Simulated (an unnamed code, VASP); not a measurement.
**Cross-check of ScInS3 between VASP and the unnamed code**

Wanted: the spread between two codes on one cell, functional and k mesh. The cell is generated by rule, not measured, and may not be a known phase. The two relaxations start from unlike cells of this crystal (the structure described is the unnamed code's start), so only their ends are compared.

Calculated with the unnamed code; plane waves, with VASP 6.6.1 beside it; PBEsol.

The structure was built from a prototype and need not be the compound's stable phase.

## 1. The structure

It takes space group Amm2 (No. 38, orthorhombic). Conventional cell: a = 4.869 Å, b = 6.886 Å, c = 6.886 Å, α = 90.00°, β = 90.00°, γ = 90.00°. Nearest to Sc lie 5 S at 2.39 to 3.00 Å. Nearest to In lie 6 S at 2.41 to 2.51 Å. Nearest to S lie 2 In at 2.41 to 2.51 Å and 2 Sc at 3.00 Å. S has 1 Sc at 2.39 Å and 2 In at 2.48 Å nearest. Farther neighbours and most contacts between anions are not listed.

Structure file:

```xyz
5
Lattice="4.8692 0.0000 0.0000 0.0000 4.8692 0.0000 0.0000 0.0000 4.8692" Properties=species:S:1:pos:R:3 pbc="T T T"
Sc    0.0000    4.4449    4.4449
In    2.4346    2.4143    2.4143
S     2.4346    2.7533    0.0301
S     2.4346    0.0301    2.7533
S     0.0000    2.7533    2.7533
```

## 2. VASP: relaxation of cell and atoms, PBEsol

The relaxed volume is the usual yardstick between codes: in a stiff, nearly cubic crystal its relative difference is about their pressure difference at one cell divided by the bulk modulus.

Lines of VASP's logs that name or quote its potential files are left out.

Contents of INCAR:

```
SYSTEM = ScInS3
PREC = Accurate
ENCUT = 500
EDIFF = 1E-07
NELM = 120
ISMEAR = 1
SIGMA = 0.2
LREAL = .FALSE.
ALGO = Normal
GGA = PS
NBANDS = 27
LASPH = .TRUE.
LORBIT = 11
LWAVE = .FALSE.
LCHARG = .FALSE.
ISIF = 3
IBRION = 2
NSW = 80
EDIFFG = -0.005
GGA_COMPAT = .FALSE.
NELMIN = 4
EFERMI = MIDGAP
KPAR = 2
```

Contents of POSCAR:

```
ScInS3
1.0
    3.8647296235      0.0000000000      0.0000000000
    0.0000000000      6.3875159740      1.1812960000
    0.0000000000      1.1812960000      6.3875159740
Sc In S
1 1 3
Direct
    0.0000000000      0.8222560504      0.8222560504
    0.4999998973      0.4563530170      0.4563530170
    0.4999998973      0.6164764275      0.0569845085
    0.4999998973      0.0569845085      0.6164764275
    0.0000000000      0.5937228483      0.5937228483
```

Contents of KPOINTS:

```
Automatic mesh
0
Gamma
8 8 8
0 0 0
```

Potentials, in the order of the species: Sc_sv, In_d and S (PBE family, release 64).

Started as:

```
$ mpirun -np 2 vasp_std
```

Numbers of over 12 decimals in the logs are rounded to 6 here.

The log of the run:

```text
[banner, memory and clock lines left out]
running    2 mpi-ranks, on    1 nodes
 distrk:  each k-point on    1 cores,    2 groups
 distr:  one band on    1 cores,    1 groups

 POSCAR found type information on POSCAR ScInS
 POSCAR found :  3 types and       5 ions
|                                                                             |
|               ----> ADVICE to this user running VASP <----                  |
|                                                                             |
|     You enforced a specific xc type in the INCAR file but a different       |
|     [... a line on the potential file left out ...]
|     I HOPE YOU KNOW WHAT YOU ARE DOING!                                     |
|                                                                             |

 LDA part: xc-table for (Slater+PW92), standard interpolation
 POSCAR, INCAR and KPOINTS ok, starting setup
 FFT: planning ... GRIDC
 FFT: planning ... GRID_SOFT
 FFT: planning ... GRID
 WAVECAR not read
 entering main loop
       N       E                     dE             d eps       ncg     rms          rms(c)
DAV:   1     0.487061294409E+03    0.48706E+03   -0.18601E+04  5670   0.148E+03
DAV:   2     0.426324000181E+02   -0.44443E+03   -0.43793E+03  5742   0.444E+02
DAV:   3    -0.271431450037E+02   -0.69776E+02   -0.68038E+02  8379   0.176E+02
DAV:   4    -0.312495601396E+02   -0.41064E+01   -0.40951E+01  8556   0.442E+01
DAV:   5    -0.313520556368E+02   -0.10250E+00   -0.10240E+00  8507   0.730E+00    0.125E+01
DAV:   6    -0.280938469650E+02    0.32582E+01   -0.94635E+00  9073   0.414E+01    0.652E+00
DAV:   7    -0.280426138708E+02    0.51233E-01   -0.15332E+00  9294   0.852E+00    0.367E+00
DAV:   8    -0.280394318945E+02    0.31820E-02   -0.24425E-01  9185   0.483E+00    0.122E+00
DAV:   9    -0.280401857367E+02   -0.75384E-03   -0.16831E-01  8908   0.406E+00    0.715E-01
DAV:  10    -0.280338578850E+02    0.63279E-02   -0.38078E-02  8383   0.195E+00    0.303E-01
DAV:  11    -0.280360534630E+02   -0.21956E-02   -0.22640E-03  7511   0.295E-01    0.101E-01
DAV:  12    -0.280366790598E+02   -0.62560E-03   -0.32604E-04  7880   0.115E-01    0.337E-02
DAV:  13    -0.280369300610E+02   -0.25100E-03   -0.25039E-04  7912   0.121E-01    0.305E-02
DAV:  14    -0.280369967071E+02   -0.66646E-04   -0.54268E-05  7250   0.450E-02    0.183E-02
DAV:  15    -0.280369930229E+02    0.36842E-05   -0.39220E-05  8832   0.623E-02    0.391E-03
DAV:  16    -0.280369949244E+02   -0.19015E-05   -0.30337E-06  6685   0.116E-02    0.359E-03
DAV:  17    -0.280369949570E+02   -0.32618E-07   -0.15139E-07  6192   0.313E-03
   1 F= -.28036995E+02 E0= -.28039235E+02  d E =-.280370E+02
[... from here on, the cycles between the ionic steps are left out ...]
   2 F= -.28047619E+02 E0= -.28050057E+02  d E =-.106244E-01
  13 F= -.28078514E+02 E0= -.28082120E+02  d E =-.106980E-03
  14 F= -.28078624E+02 E0= -.28082188E+02  d E =-.217734E-03
  15 F= -.28078686E+02 E0= -.28082250E+02  d E =-.612432E-04
  16 F= -.28078812E+02 E0= -.28082380E+02  d E =-.187787E-03
  17 F= -.28078804E+02 E0= -.28082376E+02  d E =-.179847E-03
  18 F= -.28078852E+02 E0= -.28082422E+02  d E =-.227778E-03
  19 F= -.28078903E+02 E0= -.28082483E+02  d E =-.506098E-04
  20 F= -.28078916E+02 E0= -.28082503E+02  d E =-.633213E-04
  21 F= -.28078916E+02 E0= -.28082505E+02  d E =-.634798E-04
  22 F= -.28078927E+02 E0= -.28082526E+02  d E =-.113523E-04
 trial-energy change:   -0.000011  1 .order   -0.000011   -0.000016   -0.000007
 step:   1.4557(harm=  1.4557)  dis= 0.00062  next Energy=   -28.078930 (dE=-0.146E-04)
 bond charge predicted
       N       E                     dE             d eps       ncg     rms          rms(c)
DAV:   1    -0.280789248533E+02    0.23090E-05   -0.15886E-03  7852   0.516E-01    0.227E-02
DAV:   2    -0.280789315097E+02   -0.66564E-05   -0.13799E-04  6527   0.923E-02    0.885E-03
DAV:   3    -0.280789306930E+02    0.81677E-06   -0.71022E-06  8588   0.261E-02    0.559E-03
DAV:   4    -0.280789302006E+02    0.49242E-06   -0.67861E-07  8472   0.899E-03    0.269E-03
DAV:   5    -0.280789299479E+02    0.25262E-06   -0.17463E-07  3916   0.465E-03    0.854E-04
DAV:   6    -0.280789298866E+02    0.61308E-07   -0.78815E-08  3291   0.293E-03
  23 F= -.28078930E+02 E0= -.28082538E+02  d E =-.141494E-04
 curvature:  -1.02 expect dE=-0.463E-05 dE for cont linesearch -0.697E-09
 trial: gam= 0.23268 g(F)=  0.172E-05 g(S)=  0.282E-05 ort =-0.139E-06 (trialstep = 0.914E+00)
 search vector abs. value=  0.601E-05
 reached required accuracy - stopping structural energy minimisation
```

OUTCAR, selected parts (step 2):

```text
ion  position               nearest neighbor table
   1  0.000  0.822  0.822-   5 2.45   4 2.53   3 2.53   3 2.53   4 2.53
   2  0.500  0.456  0.456-   3 2.43   4 2.43   5 2.43   5 2.43
   3  0.500  0.616  0.057-   2 2.43   1 2.53   1 2.53
   4  0.500  0.057  0.616-   2 2.43   1 2.53   1 2.53
   5  0.000  0.594  0.594-   2 2.43   2 2.43   1 2.45

  LATTYP: Found a base centered orthorhombic cell.
 ALAT       =     7.3627068959
 B/A-ratio  =     1.4538018009
 C/A-ratio  =     0.5249060812

 Subroutine GETGRP returns: Found  4 space group operations
 (whereof  4 operations were pure point group operations)

The static configuration has the point symmetry C_2v.

 Found    105 irreducible k-points:

   k-points           NKPTS =    105   k-points in BZ     NKDIM =    105   number of bands    NBANDS=     27

   dimension x,y,z NGX =    28 NGY =   48 NGZ =   48
   dimension x,y,z NGXF=    56 NGYF=   96 NGZF=   96

   ENCUT  =  500.0 eV  36.75 Ry    6.06 a.u.   7.05 11.84 11.84*2*pi/ulx,y,z

   NELECT =      42.0000    total number of electrons

 k-points in reciprocal lattice and weights: Automatic mesh
   0.00000000  0.00000000  0.00000000       0.002
   0.12500000  0.00000000  0.00000000       0.004
   0.25000000  0.00000000  0.00000000       0.004
   0.37500000  0.00000000  0.00000000       0.004
   0.50000000  0.00000000  0.00000000       0.002
   0.00000000  0.12500000  0.00000000       0.008
   0.12500000  0.12500000  0.00000000       0.016
   0.25000000  0.12500000  0.00000000       0.016
   0.37500000  0.12500000  0.00000000       0.016
[...]
0.37500000  0.50000000  0.50000000       0.004
   0.50000000  0.50000000  0.50000000       0.002

 average (electrostatic) potential at core
       1 -49.3881       2 -99.3142       3 -89.0326       4 -89.0326       5 -89.4870

 E-fermi :   1.0158

 k-point     1 :       0.0000    0.0000    0.0000
  band No.  band energies     occupation
    ...
     17      -0.6191      2.00000
     18      -0.0433      2.00000
     19       0.6116      2.01493
     20       0.6740      2.03632
     21       0.9841      1.26447
     22       2.4098     -0.00000
     23       3.8171     -0.00000
     24       3.9088     -0.00000
     25       4.1670     -0.00000
     26       4.6365     -0.00000
    ...

 k-point     2 :       0.1250    0.0000    0.0000
  band No.  band energies     occupation
    ...
     17      -0.7113      2.00000
     18      -0.1830      2.00000
     19       0.1568      2.00000
     20       0.6735      2.03608
     21       0.9800      1.29760
     22       2.7112     -0.00000
     23       3.7873     -0.00000
     24       4.1272     -0.00000
     25       4.2867     -0.00000
     26       4.7053     -0.00000
    ...

 k-point     3 :       0.2500    0.0000    0.0000
  band No.  band energies     occupation
    ...
     17      -0.8995      2.00000
     18      -0.7502      2.00000
     19      -0.2589      2.00000
     20       0.4581      2.00058
     21       0.9663      1.40502
     22       3.2317     -0.00000
     23       3.7904     -0.00000
     24       4.0209     -0.00000
     25       4.3014     -0.00000
     26       5.1743      0.00000
    ...

  Total       -0.0129690      0.0005221      0.0005221      0.0000000     -0.0078659      0.0000000
  in kB       -0.1329728      0.0053532      0.0053532      0.0000000     -0.0806500      0.0000000
  external PRESSURE =      -0.0407555 kB  Pullay stress =       0.0000000 kB

  energy-cutoff  :      500.00
  volume of cell :      156.26
      direct lattice vectors                 reciprocal lattice vectors
     3.803301760  0.000000000  0.000000000     0.262929439  0.000000000  0.000000000
     0.000000000  6.579562933  1.484769276     0.000000000  0.160140815 -0.036137987
     0.000000000  1.484769276  6.579562933     0.000000000 -0.036137987  0.160140815

 POSITION                                       TOTAL-FORCE (eV/Angst)
 -----------------------------------------------------------------------------------
      0.00000      6.56115      6.56115         0.000000      0.000169      0.000169
      1.90165      3.73002      3.73002         0.000000      0.000301      0.000301
      1.90165      4.10807      1.32517         0.000000      0.001694     -0.003584
      1.90165      1.32517      4.10807         0.000000     -0.003584      0.001694
      0.00000      4.80571      4.80571         0.000000      0.001420      0.001420
 -----------------------------------------------------------------------------------
    total drift:                                0.000553      0.000311      0.000311

  FREE ENERGIE OF THE ION-ELECTRON SYSTEM (eV)
  ---------------------------------------------------
  free  energy   TOTEN  =       -28.0789298866 eV

  energy  without entropy=      -28.0897540453  energy(sigma->0) =      -28.08253794

 reached required accuracy - stopping structural energy minimisation

 total charge
# of ion       s       p       d       tot
------------------------------------------
    1        2.201   6.169   1.003   9.373
    2        0.779   0.728   9.952  11.460
    3        1.321   2.423   0.000   3.744
    4        1.321   2.423   0.000   3.744
    5        1.318   2.424   0.000   3.742
--------------------------------------------------
tot          6.941  14.167  10.955  32.062

[... 3 further parts left out ...]
```

CONTCAR:

```
ScInS3
   1.00000000000000
     3.8033017601359291    0.0000000000000000    0.0000000000000000
     0.0000000000000000    6.5795629330147589    1.4847692756297814
     0.0000000000000000    1.4847692756297817    6.5795629330147589
  Sc              In              S
     1     1     3
Direct
     0.0000000000000000    0.8136010822829278    0.8136010822829278
     0.4999998973000004    0.4625332404783316    0.4625332404783316
     0.4999998973000004    0.6099806034021638    0.0637562743491836
     0.4999998973000004    0.0637562743491836    0.6099806034021638
     0.0000000000000000    0.5959216511873857    0.5959216511873857
```

Methfessel-Paxton smearing is not meant for a cell with a gap.

(Continued in part 2 of 2.)

[Lines on the potential files, build, host, timing and source positions are cut from VASP's logs without a mark.]

[Logs are printed without paths, hosts, clocks, repeated set-up lines and the standing remarks that a program may print on its own settings, such as how far it seeks lower states.]

[Hosts, paths, dates, database ids (printed as entryN), source tags and the programs' standing remarks are cut or masked in the printed files.]

[VASP runs that did not converge can be left out without a line of their own.]
